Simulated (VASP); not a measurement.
# AlIrF5 (P1) in VASP: single point with r2SCAN

Aim: the single point of AlIrF5 with r2SCAN.

All numbers are computed with VASP 6.6.1; they aren't measurements. Logs are shortened: lines on timing, memory, paths and dates and some standing lists are left out, and cuts for length are marked.

## (1) Starting point

The typed cell holds 7 atoms: a = 3.443 Å, b = 5.147 Å, c = 5.067 Å, α = 89.66°, β = 111.02°, γ = 72.70°.

The cell was built by a generator and needn't be a form met in nature.

## (2) Single point, r2SCAN

Input file POSCAR:

```
AlIrF5
1.0
   -0.0680980000      0.0256210000      3.4422980000
    3.6471620000     -3.2471450000      1.6277070000
    3.5944960000      3.1025140000     -1.7699150000
Ir Al F
1 1 5
Direct
    0.9987820000      0.0084230000      0.9857330000
    0.9636720000      0.4842700000      0.4976550000
    0.9863360000      0.7950980000      0.7551530000
    0.0547140000      0.2709200000      0.2873680000
    0.4856920000      0.4823600000      0.5336200000
    0.7507510000      0.7734110000      0.1981450000
    0.2415480000      0.2390450000      0.7458680000
```

Input file INCAR.step1:

```
SYSTEM = AlIrF5
PREC = Accurate
ENCUT = 520
ISMEAR = -1
SIGMA = 0.1
LREAL = .FALSE.
LASPH = .TRUE.
NELM = 100
NBANDS = 32
GGA = PE
ALGO = Normal
EDIFF = 1E-4
LWAVE = .TRUE.
LCHARG = .FALSE.
```

Input file INCAR.step2:

```
SYSTEM = AlIrF5
PREC = Accurate
ENCUT = 520
EDIFF = 1E-7
ISMEAR = -1
SIGMA = 0.1
LREAL = .FALSE.
LASPH = .TRUE.
NELM = 100
ALGO = Normal
ISIF = 2
LWAVE = .FALSE.
LCHARG = .TRUE.
METAGGA = R2SCAN
LMIXTAU = .TRUE.
LELF = .TRUE.
LVHAR = .TRUE.
NBANDS = 32
ISTART = 1
```

Input file KPOINTS:

```
Automatic mesh
0
Gamma
  6 4 4
  0 0 0.5
```

Potentials or basis: VASP PAW PBE potentials, release 64 (Ir, Al, F).

Launch:

```
> cat potpaw_PBE.64/Ir/POTCAR potpaw_PBE.64/Al/POTCAR potpaw_PBE.64/F/POTCAR > POTCAR
> cp INCAR.step1 INCAR
> mpirun -np 1 vasp_std > vasp.out
> cp INCAR.step2 INCAR
> mpirun -np 1 vasp_std > vasp.out
```

OUTCAR:

```text
SYSTEM = AlIrF5
   PREC = Accurate
   ENCUT = 520
   EDIFF = 1E-7
   ISMEAR = -1
   LREAL = .FALSE.
   LASPH = .TRUE.
   NELM = 100
   ISIF = 2
   METAGGA = R2SCAN
   ISTART = 1

 ion  position               nearest neighbor table
   1  0.999  0.008  0.986-   3 1.61   4 2.04   6 2.15   7 2.21   6 2.33   7 2.36
   2  0.964  0.484  0.498-   4 1.58   7 1.58   5 1.72   5 1.74   6 1.89   3 2.07
   3  0.986  0.795  0.755-   1 1.61   2 2.07
   4  0.055  0.271  0.287-   2 1.58   1 2.04
   5  0.486  0.482  0.534-   2 1.72   2 1.74
   6  0.751  0.773  0.198-   2 1.89   1 2.15   1 2.33
   7  0.242  0.239  0.746-   2 1.58   1 2.21   1 2.36

  LATTYP: Found a triclinic cell.
 ALAT       =     3.4430668443
 B/A-ratio  =     1.5315486314
 C/A-ratio  =     1.4527041009
 COS(alpha) =     0.0064779929
 COS(beta)  =     0.3249939546
 COS(gamma) =     0.3625905019

  Lattice vectors:

 A1 = (   0.0680980000,  -0.0256210000,  -3.4422980000)
 A2 = (   3.7152600000,  -3.2727660000,  -1.8145910000)
 A3 = (  -3.5263980000,  -3.1281350000,  -1.6723830000)

Analysis of symmetry for initial positions (statically):
=====================================================================
 Subroutine PRICEL returns:
 Original cell was already a primitive cell.

 Routine SETGRP: Setting up the symmetry group for a
 triclinic supercell.

 Subroutine GETGRP returns: Found  1 space group operations
 (whereof  1 operations were pure point group operations)
 out of a pool of  2 trial point group operations.

The static configuration has the point symmetry C_1 .

Analysis of symmetry for dynamics (positions and initial velocities):
=====================================================================
 Subroutine PRICEL returns:
 Original cell was already a primitive cell.

 Routine SETGRP: Setting up the symmetry group for a
 triclinic supercell.

 Subroutine GETGRP returns: Found  1 space group operations
 (whereof  1 operations were pure point group operations)
 out of a pool of  2 trial point group operations.

The dynamic configuration has the point symmetry C_1 .

 Subroutine INISYM returns: Found  1 space group operations
 (whereof  1 operations are pure point group operations),
 and found     1 'primitive' translations

----------------------------------------------------------------------------------------

                                     Primitive cell

  volume of cell :      79.3967

  direct lattice vectors                    reciprocal lattice vectors
    -0.068098000  0.025621000  3.442298000     0.008781059  0.154993298  0.289523710
     3.647162000 -3.247145000  1.627707000     0.135082789 -0.154323820  0.003820935
     3.594496000  3.102514000 -1.769915000     0.141307476  0.159521309  0.001608130

  length of vectors
     3.443066844  5.147346052  5.067405028     0.328517897  0.205128742  0.213113671

  position of ions in fractional coordinates (direct lattice)
     0.998782000  0.008423000  0.985733000
     0.963672000  0.484270000  0.497655000
     0.986336000  0.795098000  0.755153000
     0.054714000  0.270920000  0.287368000
     0.485692000  0.482360000  0.533620000
     0.750751000  0.773411000  0.198145000
     0.241548000  0.239045000  0.745868000

  ion indices of the primitive-cell ions
   primitive index   ion index
                 1           1
                 2           2
                 3           3
                 4           4
                 5           5
                 6           6
                 7           7

----------------------------------------------------------------------------------------

 KPOINTS: Automatic mesh

Automatic generation of k-mesh.
 Grid dimensions read from file:
 generate k-points for:    6    4    4

 Generating k-lattice:

  Cartesian coordinates                     Fractional coordinates (reciprocal lattice)
     0.001463510  0.025832216  0.048253952     0.166666667 -0.000000000  0.000000000
     0.033770697 -0.038580955  0.000955234     0.000000000  0.250000000  0.000000000
     0.035326869  0.039880327  0.000402032     0.000000000 -0.000000000  0.250000000

  Length of vectors
     0.054752983  0.051282186  0.053278418

  Shift w.r.t. Gamma in fractional coordinates (k-lattice)
     0.000000000  0.000000000  0.500000000

 Subroutine IBZKPT returns following result:
 ===========================================

 Found     48 irreducible k-points:

 Following reciprocal coordinates:
            Coordinates               Weight
  0.000000  0.000000  0.125000      2.000000
  0.166667  0.000000  0.125000      2.000000
  0.333333  0.000000  0.125000      2.000000
  0.500000  0.000000  0.125000      2.000000
 -0.333333  0.000000  0.125000      2.000000
 -0.166667 -0.000000  0.125000      2.000000
[... 16 lines left out ...]
 -0.333333 -0.250000  0.125000      2.000000
 -0.166667 -0.250000  0.125000      2.000000
 [... further k-points ...]
   k-points           NKPTS =     48   k-points in BZ     NKDIM =     48   number of bands    NBANDS=     32
   number of dos      NEDOS =    301   number of ions     NIONS =      7
   total plane-waves  NPLWV =  44800
   dimension x,y,z NGX =    28 NGY =   40 NGZ =   40
   dimension x,y,z NGXF=    56 NGYF=   80 NGZF=   80
   ions per type =               1   1   5
   NGX,Y,Z   is equivalent  to a cutoff of  13.52, 12.92, 13.12 a.u.
   NGXF,Y,Z  is equivalent  to a cutoff of  27.04, 25.84, 26.25 a.u.
 SYSTEM =  AlIrF5
   PREC   = accura    normal or accurate (medium, high low for compatibility)
   ISTART =      1    job   : 0-new  1-cont  2-samecut
   ICHARG =      0    charge: 1-file 2-atom 10-const
   ISPIN  =      1    spin polarized calculation?
   LNONCOLLINEAR =      F non collinear calculations
   LSORBIT =      F    spin-orbit coupling
   LASPH  =      T    aspherical Exc in radial PAW
   ENCUT  =  520.0 eV  38.22 Ry    6.18 a.u.   6.40  9.57  9.42*2*pi/ulx,y,z
   NELM   =    100;   NELMIN=  2; NELMDL=  0     # of ELM steps
   EDIFF  = 0.1E-06   stopping-criterion for ELM
   LREAL  =      F    real-space projection
   EDIFFG = 0.1E-05   stopping-criterion for IOM
   NSW    =      0    number of steps for IOM
   IBRION =     -1    ionic relax: 0-MD 1-quasi-New 2-CG
   NFREE  =      0    steps in history (QN), initial steepest desc. (CG)
   ISIF   =      2    stress and relaxation
   ISYM   =      2    0-nonsym 1-usesym 2-fastsym
   POTIM  = 0.5000    time-step for ionic-motion
   TEBEG  =    0.0;   TEEND  =   0.0 temperature during run
   PSTRESS=    0.0 pullay stress
   NELECT =      47.0000    total number of electrons
   NUPDOWN=      -1.0000    fix difference up-down
   EMIN   =  10.00;   EMAX   =-10.00  energy-range for DOS
   EFERMI =   0.00;   METHOD = LEGACY
   ISMEAR =    -1;   SIGMA  =   0.10  broadening in eV -4-tet -1-fermi 0-gaus
   EFERMI_NEDOS =   21; number of points for ismear=-14 and -15
   IALGO  =     38    algorithm
   IMIX   =      4    mixing-type and parameters
     AMIX     =   0.40;   BMIX     =  1.00
     AMIX_MAG =   1.60;   BMIX_MAG =  1.00
  volume/ion in A,a.u.               =      11.34        76.54
  Fermi-wavevector in a.u.,A,eV,Ry     =   1.374591  2.597599 25.708195  1.889499
  Thomas-Fermi vector in A             =   2.500003
   LORBIT       =      0    0 simple, 1 ext, 2 COOP (PROOUT), +10 PAW based schemes
   METAGGA = R2SCAN    functional components
   LHFCALC =     F    Hartree Fock is set to
   AEXX    =    0.0000 exact exchange contribution
   IVDW    =     0    specifies the selected vdW correction
   LEPSILON=     F    determine dielectric tensor
   LRPA    =     F    only Hartree local field effects (RPA)
 non-spin polarized calculation
  energy-cutoff  :      520.00
  volume of cell :       79.40
 maximum number of plane-waves:      2156
 NGX is ok and might be reduce to    28
   NGX = 13   NGY = 19   NGZ = 19

 number of electron      47.0000007 magnetization

 Free energy of the ion-electron system (eV)
  ---------------------------------------------------
  ext. energy  EPLUGINS =         0.00000000
  ---------------------------------------------------
  free energy    TOTEN  =       -86.16602165 eV

  energy without entropy =      -86.01813189  energy(sigma->0) =      -86.09207677

 E-fermi :   4.7828     XC(G=0): -10.8367

 val. band max:        4.7808216229   @ k =   0.0000   0.2500   0.3750
 cond. band min:       4.7836352417   @ k =   0.1667   0.5000   0.1250
 fundamental gap:      0.0028136188
 Fermi energy:         4.7828378558

 k-point     1 :       0.0000    0.0000    0.1250
  band No.  band energies     occupation
      1     -24.4264      2.00000
      2     -23.5024      2.00000
      3     -22.8936      2.00000
      4     -22.5002      2.00000
      5     -22.3171      2.00000
      6      -6.6545      2.00000
[... 24 lines left out ...]
     31      15.1732      0.00000
     32      17.6583      0.00000

 k-point     2 :       0.1667    0.0000    0.1250
  band No.  band energies     occupation
      1     -24.3036      2.00000
      2     -23.5103      2.00000
      3     -22.9679      2.00000
      4     -22.5131      2.00000
      5     -22.3049      2.00000
      6      -7.0165      2.00000
[... 24 lines left out ...]
     31      15.4120      0.00000
     32      16.7593      0.00000

 k-point     3 :       0.3333    0.0000    0.1250
  band No.  band energies     occupation
      1     -24.0303      2.00000
      2     -23.5165      2.00000
      3     -23.1291      2.00000
      4     -22.5439      2.00000
      5     -22.2969      2.00000
      6      -7.3800      2.00000
[... 24 lines left out ...]
     31      15.1368      0.00000
     32      15.8451      0.00000

 k-point     4 :       0.5000    0.0000    0.1250
  band No.  band energies     occupation
      1     -23.8462      2.00000
      2     -23.5088      2.00000
      3     -23.2772      2.00000
      4     -22.5459      2.00000
      5     -22.2951      2.00000
      6      -7.5291      2.00000
[... 24 lines left out ...]
     31      14.8892      0.00000
     32      15.6414      0.00000

 k-point     5 :      -0.3333    0.0000    0.1250
  band No.  band energies     occupation
      1     -24.0671      2.00000
      2     -23.4868      2.00000
      3     -23.1259      2.00000
      4     -22.5338      2.00000
      5     -22.2984      2.00000
      6      -7.3983      2.00000
[... 584 lines left out ...]
     31      15.2432      0.00000
     32      16.1066      0.00000

 k-point    22 :       0.5000   -0.2500    0.1250
  band No.  band energies     occupation
      1     -23.8388      2.00000
      2     -23.5083      2.00000
      3     -23.2843      2.00000
      4     -22.5465      2.00000
      5     -22.2961      2.00000
      6      -7.5391      2.00000
[... 24 lines left out ...]
     31      14.6918      0.00000
     32      15.3816      0.00000

 k-point    23 :      -0.3333   -0.2500    0.1250
  band No.  band energies     occupation
      1     -24.0547      2.00000
      2     -23.5093      2.00000
      3     -23.1236      2.00000
      4     -22.5301      2.00000
      5     -22.2931      2.00000
      6      -7.4411      2.00000
[... 24 lines left out ...]
     31      15.1645      0.00000
     32      15.3242      0.00000

 k-point    24 :      -0.1667   -0.2500    0.1250
  band No.  band energies     occupation
      1     -24.3087      2.00000
      2     -23.5216      2.00000
      3     -22.9539      2.00000
      4     -22.5111      2.00000
      5     -22.3018      2.00000
      6      -7.0367      2.00000
[... 24 lines left out ...]
     31      15.0444      0.00000
     32      16.7588      0.00000

 [... further k-points ...]

------------------------ aborting loop because EDIFF is reached ----------------------------------------

  FORCE on cell =-STRESS in cart. coord.  units (eV):
  Direction    XX          YY          ZZ          XY          YZ          ZX
  --------------------------------------------------------------------------------------
  -------------------------------------------------------------------------------------
  Total       45.4510527     10.4057666      7.9771357      2.0591499      2.4824252      0.1715664
  in kB      917.1749738    209.9821266    160.9738129     41.5524090     50.0938511      3.4621071
  external PRESSURE =     429.3769711 kB  Pullay stress =       0.0000000 kB

 VOLUME and BASIS-vectors are now :
 -----------------------------------------------------------------------------
  energy-cutoff  :      520.00
  volume of cell :       79.40
      direct lattice vectors                 reciprocal lattice vectors
    -0.068098000  0.025621000  3.442298000     0.008781059  0.154993298  0.289523710
     3.647162000 -3.247145000  1.627707000     0.135082789 -0.154323820  0.003820935
     3.594496000  3.102514000 -1.769915000     0.141307476  0.159521309  0.001608130

 POSITION                                       TOTAL-FORCE (eV/Angst)
 -----------------------------------------------------------------------------------
      3.50592      3.05649      1.70715        20.167497      0.688334     -0.052959
      3.48941     -0.00382      3.22469         4.105978     -5.326951     -0.548697
      5.54708     -0.21365      3.35289       -22.179334     -0.288337      0.078018
      2.01731      0.01325      0.12070        -4.936828     -0.943396     -0.470148
      3.64427      0.10171      1.51258         1.564229     -1.359636      2.376551
      3.48186     -1.87740      3.49250         0.138368      0.332805     -0.122641
      3.53641      1.54404     -0.09955         1.140089      6.897181     -1.260124
 -----------------------------------------------------------------------------------
    total drift:                                0.000691      0.001760     -0.002053

  FREE ENERGIE OF THE ION-ELECTRON SYSTEM (eV)
  ---------------------------------------------------
  free  energy   TOTEN  =       -86.1660216489 eV

  energy  without entropy=      -86.0181318872  energy(sigma->0) =      -86.09207677
```

It took 5.2 min on 1 thread of AMD EPYC 9R45 (Zen 5), shared host; peak memory 0.25 GiB.

What came out:

```
Free energy            : -86.1660 eV
Pressure               : 42.9 GPa
Largest force          : 22.181 eV/Å
Band gap on the k mesh : none (metal or under the smearing width)
```

Forces in eV/Å, atoms in the order of the input:
```
Ir   20.167   0.688  -0.053
Al    4.106  -5.327  -0.549
F   -22.179  -0.288   0.078
F    -4.937  -0.943  -0.470
F     1.564  -1.360   2.377
F     0.138   0.333  -0.123
F     1.140   6.897  -1.260
```

Levels at points of the mesh, in eV from the Fermi level:
```
           k point  band 22  band 23  band 24  band 25  band 26  band 27
(0.00, 0.00, 0.12)    -0.52    -0.34    -0.04     0.85     3.83     7.30
```

Caveat: the pressure on the cell as given is tens of GPa; the PAW data sets were made with another functional, which shifts forces and pressure a little; an odd number of electrons without spin polarisation forces a metal; a magnetic or distorted state may lie lower.
